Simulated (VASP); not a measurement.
VASP input:

### INCAR
```
SYSTEM = Co
PREC = Accurate
ENCUT = 400
EDIFF = 1E-6
NELM = 100
ALGO = Normal
LREAL = .FALSE.
LASPH = .TRUE.
ISMEAR = 1
SIGMA = 0.1
GGA = PE
LMAXMIX = 4
ISPIN = 2
MAGMOM = 1.8 1.8
LORBIT = 10
LWAVE = .FALSE.
LCHARG = .FALSE.
ISIF = 2
```

KPOINTS:
```
Automatic mesh
0
Monkhorst-Pack
12 11 3
0 0 0
```

### POSCAR
```
Co
1
    1.2801000000    -2.2171980000     0.0000000000
    1.2801000000     2.2171980000     0.0000000000
    0.0000000000     0.0000000000     4.1514000000
Co
2
Direct
  0.3333330000   0.6666670000   0.2500000000
  0.6666670000   0.3333330000   0.7500000000
```

POTCAR, in this order: Co (PBE.64 set). Program: vasp_std.

The resulting files:

### standard output
```
 POSCAR found type information on POSCAR Co
 POSCAR found :  1 types and       2 ions
 Reading from existing POTCAR
 Reading from existing POTCAR
 LDA part: xc-table for (Slater+PW92), standard interpolation

 -----------------------------------------------------------------------------
|                                                                             |
|           W    W    AA    RRRRR   N    N  II  N    N   GGGG   !!!           |
|           W    W   A  A   R    R  NN   N  II  NN   N  G    G  !!!           |
|           W    W  A    A  R    R  N N  N  II  N N  N  G       !!!           |
|           W WW W  AAAAAA  RRRRR   N  N N  II  N  N N  G  GGG   !            |
|           WW  WW  A    A  R   R   N   NN  II  N   NN  G    G                |
|           W    W  A    A  R    R  N    N  II  N    N   GGGG   !!!           |
|                                                                             |
|     Your reciprocal lattice and k-lattice belong to different lattice       |
|     classes:                                                                |
|                                                                             |
|        The reciprocal lattice is hexagonal,                                 |
|        whereas your k-lattice is simple monoclinic.                         |
|                                                                             |
|     Results are often still useful ...                                      |
|                                                                             |
 -----------------------------------------------------------------------------

 POSCAR, INCAR and KPOINTS ok, starting setup
 WAVECAR not read
 entering main loop
       N       E                     dE             d eps       ncg     rms          rms(c)
DAV:   1     0.711391237922E+02    0.71139E+02   -0.70365E+03  8008   0.128E+03
DAV:   2    -0.142691611271E+02   -0.85408E+02   -0.78965E+02  7941   0.237E+02
DAV:   3    -0.161155716954E+02   -0.18464E+01   -0.18087E+01  9754   0.491E+01
DAV:   4    -0.161431981132E+02   -0.27626E-01   -0.27622E-01 11083   0.452E+00
DAV:   5    -0.161433769254E+02   -0.17881E-03   -0.17881E-03  9776   0.348E-01    0.140E+01
DAV:   6    -0.145817472642E+02    0.15616E+01   -0.15697E+01  8452   0.779E+01    0.795E+00
DAV:   7    -0.140258162121E+02    0.55593E+00   -0.23155E+00  8585   0.294E+01    0.364E+00
DAV:   8    -0.140115555568E+02    0.14261E-01   -0.17784E-02 10735   0.127E+00    0.152E+00
DAV:   9    -0.139983271133E+02    0.13228E-01   -0.49461E-03 11492   0.115E+00    0.419E-01
DAV:  10    -0.139972286345E+02    0.10985E-02   -0.13911E-03 10100   0.461E-01    0.131E-01
DAV:  11    -0.139972477889E+02   -0.19154E-04   -0.86556E-05  9808   0.127E-01    0.525E-02
DAV:  12    -0.139972514523E+02   -0.36634E-05   -0.34903E-06  9103   0.281E-02    0.250E-02
DAV:  13    -0.139972517504E+02   -0.29809E-06   -0.15081E-06  5900   0.168E-02
   1 F= -.13997252E+02 E0= -.13997578E+02  d E =0.978660E-03  mag=     3.2434
```

OUTCAR:
```
------------------------ aborting loop because EDIFF is reached ----------------------------------------
  FORCE on cell =-STRESS in cart. coord.  units (eV):
  Direction    XX          YY          ZZ          XY          YZ          ZX
  --------------------------------------------------------------------------------------
  Total       -2.3339531     -2.3339526     -2.3243807     -0.0000000      0.0000000      0.0000000
  in kB     -158.6827643   -158.6827301   -158.0319468     -0.0000000      0.0000000      0.0000000
  external PRESSURE =    -158.4658137 kB  Pullay stress =       0.0000000 kB
  volume of cell :       23.57
      direct lattice vectors                 reciprocal lattice vectors
     1.280100000 -2.217198000  0.000000000     0.390594485 -0.225509855  0.000000000
     1.280100000  2.217198000  0.000000000     0.390594485  0.225509855  0.000000000
     0.000000000  0.000000000  4.151400000     0.000000000  0.000000000  0.240882594
 POSITION                                       TOTAL-FORCE (eV/Angst)
 -----------------------------------------------------------------------------------
      1.28010      0.73907      1.03785         0.000000     -0.000000      0.000000
      1.28010     -0.73907      3.11355        -0.000000      0.000000      0.000000
 -----------------------------------------------------------------------------------
    total drift:                                0.000000      0.000009      0.000003
  FREE ENERGIE OF THE ION-ELECTRON SYSTEM (eV)
  ---------------------------------------------------
  free  energy   TOTEN  =       -13.9972517504 eV

  energy  without entropy=      -13.9982304101  energy(sigma->0) =      -13.99757797

 total charge

# of ion       s       p       d       tot
------------------------------------------
    1        0.455   0.452   7.215   8.122
    2        0.455   0.452   7.215   8.122
--------------------------------------------------
tot          0.910   0.904  14.430  16.245

 magnetization (x)

# of ion       s       p       d       tot
------------------------------------------
    1       -0.016  -0.058   1.736   1.662
    2       -0.016  -0.058   1.736   1.662
--------------------------------------------------
tot         -0.031  -0.116   3.471   3.324
```
(Selected blocks of OUTCAR.)

Read the log: what went wrong, and how is it fixed?

The cause: the mesh has unequal divisions along equivalent axes and breaks the lattice's symmetry. It is also coarse along c, with 3 divisions where the mended mesh has 7, and is not centred on Γ. The run ends without an error. The shifts below come from all these changes of mesh together. Against the sound run, the energy per atom (σ→0) falls by 0.011 eV/atom; the pressure decreases by 0.87 GPa; the cell moment falls by 0.10 μB. To mend it, correct KPOINTS.
**KPOINTS**
```
Automatic mesh
0
Gamma
12 12 7
0 0 0
```
The mended run (PBE GGA, plane waves, VASP's PBE PAW potentials (set 64)) converges, and its OSZICAR ends with
```
   1 F= -.13976178E+02 E0= -.13976248E+02  d E =0.209071E-03  mag=     3.3476
```

The compound is Co in the hcp structure. The cell was not relaxed at this level.
